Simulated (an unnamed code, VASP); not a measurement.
GaBSb2: VASP beside the unnamed code

The input INCAR:

```
SYSTEM = GaBSb2
PREC = Accurate ; ENCUT = 520
EDIFF = 1E-6 ; ISMEAR = -1
SIGMA = 0.02 ; LREAL = .False.
LASPH = .True. ; NELM = 100
ALGO = Fast ; ISIF = 2
LWAVE = .False. ; LCHARG = .False.
GGA = PE ; NBANDS = 21
```

KPOINTS

```
regular mesh
0
Gamma
  6 6 4
  0 0 0
```

Contents of POSCAR:

```
GaBSb2
1.0
    3.9942036049      0.0000000000      0.0000000000
    0.0000000000      3.9942036049      0.0000000000
    0.0000000000      0.0000000000      5.8003750364
B Sb Ga
1 2 1
Direct
    0.0000000000      0.0000000000      0.0000000000
    0.0000000000      0.5000000000      0.2172915758
    0.5000000000      0.0000000000      0.7827084242
    0.5000000000      0.5000000000      0.5000000000
```

Input for the unnamed code:

```yaml
crystal:
  lattice:
    - [3.9942036049, 0.0, 0.0]
    - [0.0, 3.9942036049, 0.0]
    - [0.0, 0.0, 5.8003750364]
  atoms:
    - { symbol: B, position: [0.0, 0.0, 0.0] }
    - { symbol: Sb, position: [0.0, 0.5, 0.2172915758] }
    - { symbol: Ga, position: [0.5, 0.5, 0.5] }
    - { symbol: Sb, position: [0.5, 0.0, 0.7827084242] }
kpoints:
  mp_grid: { grid: [6, 6, 4] }
  band_path:
    path:
      - [[0.0, 0.0, 0.0], [0.0, 0.5, 0.0], [0.5, 0.5, 9.899233650561e-34], [0.0, 0.0, 0.0], [5.916869243814e-51, 0.0, 0.5], [5.916869243814e-51, 0.5, 0.5], [0.5, 0.5, 0.5], [5.916869243814e-51, 0.0, 0.5]]
      - [[0.0, 0.5, 0.0], [5.916869243814e-51, 0.5, 0.5]]
      - [[0.5, 0.5, 9.899233650561e-34], [0.5, 0.5, 0.5]]
    npoints: 10
hamiltonian:
  xc: pbe
scf:
  occupations: { method: fermi_dirac, width: 0.02 }
  n_extra_bands: 5
output:
  forces: true
  stress: true
  eigenvalues: true
```

The cell was built by a generator and needn't be a form met in nature.

Alike in both runs: task single point; functional PBE; k mesh 6 × 6 × 4; occupations fermi-dirac, width 0.02 eV; no spin polarisation.

```csv
,VASP,unnamed code
version,VASP 6.6.1,unnamed code
potentials or method,"VASP PAW PBE potentials, release 64 (B, Sb, Ga_d)","plane waves, PAW"
plane-wave cutoff (eV),520,420
valence electrons in the cell,26,46
```

The unnamed code gave:

| Property | Result |
| --- | --- |
| pressure (GPa) | 1.7 |
| largest component of the traceless stress (GPa) | 0.20 |
| rms of the force components (eV/Å) | 0.094 |

Which values does VASP return?

Pressure (GPa): 1.8; largest component of the traceless stress (GPa): 0.19; rms of the force components (eV/Å): 0.087.

The functional is the same, so the differences come from potentials, cutoffs and numerics. The two sets of potentials don't hold the same shells in valence.

Spin-orbit coupling is left out, which matters for the levels of Sb.

Run times:

- unnamed code: 16 s of wall time on 2 threads (processor not recorded), started by `dft run input.yaml --threads 2 --pin off --max-ram 2211MiB --backend cpu --events-out ev --progress --plain --runs-dir out`.

Each time is that of a single run on a host shared with other jobs, which can slow it. A time includes anything else that the run computed. The unnamed code was a development build. These times show the scale of the cost.
